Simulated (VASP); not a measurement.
# AlBO3 (Pm-3m) in VASP: a series of runs

One crystal, AlBO3, is run at these levels: PBEsol; tasks: single point.

All numbers are computed with VASP 6.6.1; they aren't measurements. Logs are shortened: lines on timing, memory, paths and dates and some standing lists are left out, and cuts for length are marked.

## Step 1: The structure

Symmetry: Pm-3m, No. 221, cubic system. The conventional cell has a = 3.500 Å, b = 3.500 Å, c = 3.500 Å, α = 90.00°, β = 90.00°, γ = 90.00°. Al (site symmetry m-3m) is surrounded by 12 O at 2.47 Å. B (site symmetry m-3m) is surrounded by 6 O at 1.75 Å. O (site symmetry 4/mmm) is surrounded by 2 B at 1.75 Å.

The cell comes from a database or a generator and needn't be the stable form of this composition.

## Step 2: Single point, PBEsol

Contents of INCAR:

```
ALGO = Normal
EDIFF = 1E-6
ENCUT = 520
GGA = PS
ISIF = 2
ISMEAR = 0
LASPH = True
LCHARG = False
LREAL = False
LWAVE = False
NBANDS = 20
NELM = 100
PREC = Accurate
SIGMA = 0.05
```

Contents of KPOINTS:

```
k-points
0
Gamma
  6 6 6
```

Contents of POSCAR:

```
AlBO3
1.0
    3.5000000000      0.0000000000      0.0000000000
    0.0000000000      3.5000000000      0.0000000000
    0.0000000000      0.0000000000      3.5000000000
Al B O
1 1 3
Direct
    0.0000000000      0.0000000000      0.0000000000
    0.5000000000      0.5000000000      0.5000000000
    0.5000000000      0.5000000000      0.0000000000
    0.5000000000      0.0000000000      0.5000000000
    0.0000000000      0.5000000000      0.5000000000
```

Potentials or basis: VASP PAW PBE potentials, release 64 (Al, B, O).

Command:

```
$ cat potpaw_PBE.64/Al/POTCAR potpaw_PBE.64/B/POTCAR potpaw_PBE.64/O/POTCAR > POTCAR
$ mpirun -np 1 vasp_std > vasp.out
```

OUTCAR:

```text
EDIFF = 1E-6
   ENCUT = 520
   GGA = PS
   ISIF = 2
   ISMEAR = 0
   LASPH = True
   LREAL = False
   NELM = 100
   PREC = Accurate

 ion  position               nearest neighbor table
   1  0.000  0.000  0.000-   3 2.47   4 2.47   5 2.47   4 2.47   5 2.47   3 2.47   5 2.47   5 2.47
                             3 2.47   4 2.47   4 2.47   3 2.47
   2  0.500  0.500  0.500-   3 1.75   4 1.75   5 1.75   3 1.75   4 1.75   5 1.75
   3  0.500  0.500  0.000-   2 1.75   2 1.75   1 2.47   1 2.47   1 2.47   1 2.47
   4  0.500  0.000  0.500-   2 1.75   2 1.75   1 2.47   1 2.47   1 2.47   1 2.47
   5  0.000  0.500  0.500-   2 1.75   2 1.75   1 2.47   1 2.47   1 2.47   1 2.47

  LATTYP: Found a simple cubic cell.
 ALAT       =     3.5000000000

  Lattice vectors:

 A1 = (   3.5000000000,   0.0000000000,   0.0000000000)
 A2 = (   0.0000000000,   3.5000000000,   0.0000000000)
 A3 = (   0.0000000000,   0.0000000000,   3.5000000000)

Analysis of symmetry for initial positions (statically):
=====================================================================
 Subroutine PRICEL returns:
 Original cell was already a primitive cell.

 Routine SETGRP: Setting up the symmetry group for a
 simple cubic supercell.

 Subroutine GETGRP returns: Found 48 space group operations
 (whereof 48 operations were pure point group operations)
 out of a pool of 48 trial point group operations.

The static configuration has the point symmetry O_h .

Analysis of symmetry for dynamics (positions and initial velocities):
=====================================================================
 Subroutine PRICEL returns:
 Original cell was already a primitive cell.

 Routine SETGRP: Setting up the symmetry group for a
 simple cubic supercell.

 Subroutine GETGRP returns: Found 48 space group operations
 (whereof 48 operations were pure point group operations)
 out of a pool of 48 trial point group operations.

The dynamic configuration has the point symmetry O_h .

 Subroutine INISYM returns: Found 48 space group operations
 (whereof 48 operations are pure point group operations),
 and found     1 'primitive' translations

----------------------------------------------------------------------------------------

                                     Primitive cell

  volume of cell :      42.8750

  direct lattice vectors                    reciprocal lattice vectors
     3.500000000  0.000000000  0.000000000     0.285714286  0.000000000  0.000000000
     0.000000000  3.500000000  0.000000000     0.000000000  0.285714286  0.000000000
     0.000000000  0.000000000  3.500000000     0.000000000  0.000000000  0.285714286

  length of vectors
     3.500000000  3.500000000  3.500000000     0.285714286  0.285714286  0.285714286

  position of ions in fractional coordinates (direct lattice)
     0.000000000  0.000000000  0.000000000
     0.500000000  0.500000000  0.500000000
     0.500000000  0.500000000  0.000000000
     0.500000000  0.000000000  0.500000000
     0.000000000  0.500000000  0.500000000

  ion indices of the primitive-cell ions
   primitive index   ion index
                 1           1
                 2           2
                 3           3
                 4           4
                 5           5

----------------------------------------------------------------------------------------

 KPOINTS: k-points

Automatic generation of k-mesh.
 Grid dimensions read from file:
 generate k-points for:    6    6    6

 Generating k-lattice:

  Cartesian coordinates                     Fractional coordinates (reciprocal lattice)
     0.047619048  0.000000000  0.000000000     0.166666667  0.000000000  0.000000000
     0.000000000  0.047619048  0.000000000     0.000000000  0.166666667  0.000000000
     0.000000000  0.000000000  0.047619048     0.000000000  0.000000000  0.166666667

  Length of vectors
     0.047619048  0.047619048  0.047619048

  Shift w.r.t. Gamma in fractional coordinates (k-lattice)
     0.000000000  0.000000000  0.000000000

 Subroutine IBZKPT returns following result:
 ===========================================

 Found     20 irreducible k-points:

 Following reciprocal coordinates:
            Coordinates               Weight
  0.000000  0.000000  0.000000      1.000000
  0.166667  0.000000  0.000000      6.000000
  0.333333  0.000000  0.000000      6.000000
  0.500000  0.000000  0.000000      3.000000
  0.166667  0.166667  0.000000     12.000000
  0.333333  0.166667  0.000000     24.000000
[... 12 lines left out ...]
  0.500000  0.500000  0.333333      6.000000
  0.500000  0.500000  0.500000      1.000000
   k-points           NKPTS =     20   k-points in BZ     NKDIM =     20   number of bands    NBANDS=     20
   number of dos      NEDOS =    301   number of ions     NIONS =      5
   total plane-waves  NPLWV =  21952
   dimension x,y,z NGX =    28 NGY =   28 NGZ =   28
   dimension x,y,z NGXF=    56 NGYF=   56 NGZF=   56
   ions per type =               1   1   3
   NGX,Y,Z   is equivalent  to a cutoff of  13.30, 13.30, 13.30 a.u.
   NGXF,Y,Z  is equivalent  to a cutoff of  26.60, 26.60, 26.60 a.u.
 SYSTEM =  unknown system
   PREC   = accura    normal or accurate (medium, high low for compatibility)
   ISTART =      0    job   : 0-new  1-cont  2-samecut
   ICHARG =      2    charge: 1-file 2-atom 10-const
   ISPIN  =      1    spin polarized calculation?
   LNONCOLLINEAR =      F non collinear calculations
   LSORBIT =      F    spin-orbit coupling
   LASPH  =      T    aspherical Exc in radial PAW
   ENCUT  =  520.0 eV  38.22 Ry    6.18 a.u.   6.51  6.51  6.51*2*pi/ulx,y,z
   NELM   =    100;   NELMIN=  2; NELMDL= -5     # of ELM steps
   EDIFF  = 0.1E-05   stopping-criterion for ELM
   LREAL  =      F    real-space projection
   EDIFFG = 0.1E-04   stopping-criterion for IOM
   NSW    =      0    number of steps for IOM
   IBRION =     -1    ionic relax: 0-MD 1-quasi-New 2-CG
   NFREE  =      0    steps in history (QN), initial steepest desc. (CG)
   ISIF   =      2    stress and relaxation
   ISYM   =      2    0-nonsym 1-usesym 2-fastsym
   POTIM  = 0.5000    time-step for ionic-motion
   TEBEG  =    0.0;   TEEND  =   0.0 temperature during run
   PSTRESS=    0.0 pullay stress
   NELECT =      24.0000    total number of electrons
   NUPDOWN=      -1.0000    fix difference up-down
   EMIN   =  10.00;   EMAX   =-10.00  energy-range for DOS
   EFERMI =   0.00;   METHOD = LEGACY
   ISMEAR =     0;   SIGMA  =   0.05  broadening in eV -4-tet -1-fermi 0-gaus
   EFERMI_NEDOS =   21; number of points for ismear=-14 and -15
   IALGO  =     38    algorithm
   IMIX   =      4    mixing-type and parameters
     AMIX     =   0.40;   BMIX     =  1.00
     AMIX_MAG =   1.60;   BMIX_MAG =  1.00
  volume/ion in A,a.u.               =       8.57        57.87
  Fermi-wavevector in a.u.,A,eV,Ry     =   1.349203  2.549623 24.767337  1.820348
  Thomas-Fermi vector in A             =   2.476809
   LORBIT       =      0    0 simple, 1 ext, 2 COOP (PROOUT), +10 PAW based schemes
   GGA     = PS    functional components
   LHFCALC =     F    Hartree Fock is set to
   AEXX    =    0.0000 exact exchange contribution
   IVDW    =     0    specifies the selected vdW correction
   LEPSILON=     F    determine dielectric tensor
   LRPA    =     F    only Hartree local field effects (RPA)
 non-spin polarized calculation
 Gauss-broadening in eV      SIGMA  =   0.05
  energy-cutoff  :      520.00
  volume of cell :       42.88
 maximum number of plane-waves:      1189
 NGX is ok and might be reduce to    28
   NGX = 13   NGY = 13   NGZ = 13

 number of electron      24.0000000 magnetization

 Free energy of the ion-electron system (eV)
  ---------------------------------------------------
  ext. energy  EPLUGINS =         0.00000000
  ---------------------------------------------------
  free energy    TOTEN  =       -32.18374787 eV

  energy without entropy =      -32.18119285  energy(sigma->0) =      -32.18247036

 E-fermi :   6.1707     XC(G=0): -11.7904

 val. band max:        6.1671539035   @ k =   0.5000   0.5000   0.1667
 cond. band min:       6.2025564950   @ k =   0.5000   0.5000   0.3333
 fundamental gap:      0.0354025915
 Fermi energy:         6.1707080656

 k-point     1 :       0.0000    0.0000    0.0000
  band No.  band energies     occupation
      1     -14.5757      2.00000
      2     -10.2905      2.00000
      3     -10.2905      2.00000
      4      -1.5428      2.00000
      5      -1.5428      2.00000
      6      -1.5428      2.00000
[... 12 lines left out ...]
     19      16.1471      0.00000
     20      18.5027      0.00000

 k-point     2 :       0.1667    0.0000    0.0000
  band No.  band energies     occupation
      1     -14.3893      2.00000
      2     -10.6740      2.00000
      3     -10.2663      2.00000
      4      -1.3880      2.00000
      5      -1.3880      2.00000
      6      -1.2352      2.00000
[... 12 lines left out ...]
     19      17.4673      0.00000
     20      18.5704      0.00000

 k-point     3 :       0.3333    0.0000    0.0000
  band No.  band energies     occupation
      1     -13.8786      2.00000
      2     -11.5444      2.00000
      3     -10.2184      2.00000
      4      -1.0223      2.00000
      5      -1.0223      2.00000
      6      -0.4436      2.00000
[... 12 lines left out ...]
     19      17.0973      0.00000
     20      18.9188      0.00000

 k-point     4 :       0.5000    0.0000    0.0000
  band No.  band energies     occupation
      1     -13.4253      2.00000
      2     -12.1632      2.00000
      3     -10.1941      2.00000
      4      -0.7965      2.00000
      5      -0.7965      2.00000
      6       0.6390      2.00000
[... 337 lines left out ...]
 k-point    19 :       0.5000    0.5000    0.3333
  band No.  band energies     occupation
      1     -11.8306      2.00000
      2     -11.7885      2.00000
      3     -11.7885      2.00000
      4      -4.4183      2.00000
      5      -0.4697      2.00000
      6       0.2230      2.00000
[... 12 lines left out ...]
     19      14.9287      0.00000
     20      18.1837      0.00000

 k-point    20 :       0.5000    0.5000    0.5000
  band No.  band energies     occupation
      1     -11.7403      2.00000
      2     -11.7403      2.00000
      3     -11.7403      2.00000
      4      -4.8908      2.00000
      5      -0.1878      2.00000
      6      -0.1878      2.00000
[... 12 lines left out ...]
     19      15.3088      0.00000
     20      18.3627      0.00000

------------------------ aborting loop because EDIFF is reached ----------------------------------------

  FORCE on cell =-STRESS in cart. coord.  units (eV):
  Direction    XX          YY          ZZ          XY          YZ          ZX
  --------------------------------------------------------------------------------------
  -------------------------------------------------------------------------------------
  Total       -9.4065013     -9.4065013     -9.4065013     -0.0000000     -0.0000000      0.0000000
  in kB     -351.5074800   -351.5074800   -351.5074800     -0.0000000     -0.0000000      0.0000000
  external PRESSURE =    -351.5074800 kB  Pullay stress =       0.0000000 kB

 VOLUME and BASIS-vectors are now :
 -----------------------------------------------------------------------------
  energy-cutoff  :      520.00
  volume of cell :       42.88
      direct lattice vectors                 reciprocal lattice vectors
     3.500000000  0.000000000  0.000000000     0.285714286  0.000000000  0.000000000
     0.000000000  3.500000000  0.000000000     0.000000000  0.285714286  0.000000000
     0.000000000  0.000000000  3.500000000     0.000000000  0.000000000  0.285714286

 POSITION                                       TOTAL-FORCE (eV/Angst)
 -----------------------------------------------------------------------------------
      0.00000      0.00000      0.00000         0.000000      0.000000      0.000000
      1.75000      1.75000      1.75000         0.000000      0.000000      0.000000
      1.75000      1.75000      0.00000         0.000000      0.000000      0.000000
      1.75000      0.00000      1.75000         0.000000      0.000000      0.000000
      0.00000      1.75000      1.75000         0.000000      0.000000      0.000000
 -----------------------------------------------------------------------------------
    total drift:                                0.000000      0.000000      0.000000

  FREE ENERGIE OF THE ION-ELECTRON SYSTEM (eV)
  ---------------------------------------------------
  free  energy   TOTEN  =       -32.1837478687 eV

  energy  without entropy=      -32.1811928512  energy(sigma->0) =      -32.18247036
```

It took 9.9 s on 1 thread of Intel Xeon Platinum 8488C (Sapphire Rapids), shared host; peak memory 0.14 GiB.

Results:

| Quantity | Value |
| --- | --- |
| Free energy | -32.1837 eV |
| Pressure | -35.2 GPa |
| Band gap on the k mesh | none (metal or under the smearing width) |

Levels at points of the mesh, in eV from the Fermi level:
```tsv
k point	band 8	band 9	band 10	band 11	band 12	band 13	band 14	band 15	band 16	band 17
(0.00, 0.00, 0.00)	-1.57	-1.57	-1.53	-1.53	-1.53	-1.49	2.89	8.87	8.87	9.98
(0.50, 0.00, 0.00)	-3.09	-3.09	-2.57	-1.40	-1.40	2.95	4.19	7.02	8.24	8.24
(0.50, 0.50, 0.00)	-3.66	-2.78	-2.78	-1.39	-0.02	3.11	6.38	6.60	6.60	7.71
(0.50, 0.50, 0.50)	-1.35	-1.35	-0.77	0.05	0.05	0.05	6.18	6.18	6.18	9.14
```

Caveat: the pressure on the cell as given is tens of GPa; the PAW data sets were made with another functional, which shifts forces and pressure a little.

## Step 3: Single point, PBEsol

This run uses another cell than the first one, of 6.89 Å³/atom, 0.804 times its volume.

Contents of INCAR:

```
SYSTEM = AlBO3
PREC = Accurate
ENCUT = 520
EDIFF = 1E-7
ISMEAR = -1
SIGMA = 0.15
LREAL = .FALSE.
LASPH = .TRUE.
NELM = 60
ALGO = Normal
ISIF = 2
LWAVE = .FALSE.
LCHARG = .TRUE.
GGA = PS
LELF = .TRUE.
LVHAR = .TRUE.
NBANDS = 20
```

Contents of KPOINTS:

```
Automatic mesh
0
G
  12 12 12
  0 0 0
```

Edit POSCAR of step 2 so:

```diff
@@ -2,5 +2,5 @@
 1.0
-    3.5000000000      0.0000000000      0.0000000000
-    0.0000000000      3.5000000000      0.0000000000
-    0.0000000000      0.0000000000      3.5000000000
+    3.2539000000      0.0000000000      0.0000000000
+    0.0000000000      3.2539000000      0.0000000000
+    0.0000000000      0.0000000000      3.2539000000
 Al B O
```

Potentials or basis: VASP PAW PBE potentials, release 64 (Al, B, O).

Command:

```
$ cat potpaw_PBE.64/Al/POTCAR potpaw_PBE.64/B/POTCAR potpaw_PBE.64/O/POTCAR > POTCAR
$ mpirun -np 1 vasp_std > vasp.out
```

Wall time 19 s (1 thread of Intel Xeon Platinum 8488C (Sapphire Rapids), shared host); peak memory 0.17 GiB.

It converged, with:

| Property | Result |
| --- | --- |
| Free energy | -33.1250 eV |
| Pressure | 8.3 GPa |
| Band gap on the k mesh | none (metal or under the smearing width) |

Levels at points of the mesh, in eV from the Fermi level:
| k point | band 9 | band 10 | band 11 | band 12 | band 13 | band 14 | band 15 | band 16 |
| --- | --- | --- | --- | --- | --- | --- | --- | --- |
| (0.00, 0.00, 0.00) | -2.25 | -2.04 | -2.04 | -2.04 | -1.15 | 5.81 | 9.00 | 9.00 |
| (0.50, 0.00, 0.00) | -4.25 | -3.68 | -1.96 | -1.96 | 3.95 | 4.76 | 9.58 | 9.58 |
| (0.50, 0.50, 0.00) | -3.91 | -3.91 | -1.77 | -0.16 | 4.40 | 6.98 | 7.42 | 7.42 |
| (0.50, 0.50, 0.50) | -1.71 | -0.52 | -0.06 | -0.06 | -0.06 | 7.62 | 7.62 | 7.62 |

Caveat: the PAW data sets were made with another functional, which shifts forces and pressure a little.
